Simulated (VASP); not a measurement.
OSZICAR of a VASP run on SrTe (rock salt):

OSZICAR:
```
       N       E                     dE             d eps       ncg     rms          rms(c)
DAV:   1     0.662877548699E+02    0.66288E+02   -0.70442E+03   480   0.114E+03
DAV:   2    -0.524956824046E+01   -0.71537E+02   -0.67611E+02   600   0.206E+02
DAV:   3    -0.911277589915E+01   -0.38632E+01   -0.38271E+01   648   0.437E+01
DAV:   4    -0.929057577121E+01   -0.17780E+00   -0.17763E+00   704   0.883E+00
DAV:   5    -0.929441444693E+01   -0.38387E-02   -0.38383E-02   644   0.127E+00    0.215E+01
DAV:   6    -0.918681170658E+01    0.10760E+00   -0.14491E-01   564   0.245E+00    0.129E+01
DAV:   7    -0.916510108431E+01    0.21711E-01   -0.15350E-01   628   0.288E+00    0.660E-01
DAV:   8    -0.916233963710E+01    0.27614E-02   -0.21735E-02   568   0.828E-01    0.260E-01
DAV:   9    -0.916244679041E+01   -0.10715E-03   -0.81666E-04   616   0.229E-01    0.726E-02
DAV:  10    -0.916246101984E+01   -0.14229E-04   -0.58491E-05   736   0.483E-02    0.225E-02
DAV:  11    -0.916246247662E+01   -0.14568E-05   -0.32110E-06   604   0.164E-02    0.894E-03
DAV:  12    -0.916246247156E+01    0.50647E-08   -0.32841E-07   388   0.416E-03
   1 F= -.71958704E+01 E0= -.71958704E+01  d E =-.719587E+01
```

Which electronic solver shows in the log?

It is blocked Davidson (ALGO = Normal, or the opening steps of other solvers). The INCAR had ALGO = Normal.

Can the final energy be trusted as converged?

The calculation finished and met its thresholds. It stopped with EDIFF = 1E-6, NELM = 100, NSW = 40 and EDIFFG = -0.02 after 1 ionic step (LDA (Ceperley-Alder, Perdew-Zunger), plane waves, VASP's LDA PAW potentials (set 64)).

The compound is SrTe in the rock salt structure. This run relaxes it under an external pressure of 5 GPa (PSTRESS = 50), so the F and E0 of the last line are enthalpies, with the PV term included. The energy itself is the -9.162 eV of the last DAV line.
